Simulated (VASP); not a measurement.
Computed with PBE GGA, VASP's PBE PAW potentials (set 64) (plane waves; VASP). Each cell was relaxed at this level, without spin-orbit coupling.

Question: Which of these comes out without a gap?
(A) Bi2Se3, R-3m (166)
(B) CaO, Fm-3m (225)
(C) Rh, Fm-3m (225)
(D) ZnF2, P4_2/mnm (136)

Answer: C, Rh, Fm-3m (225). The others have gaps of 3.64 eV (CaO, Fm-3m (225)), 0.57 eV (Bi2Se3, R-3m (166)), 3.43 eV (ZnF2, P4_2/mnm (136)).
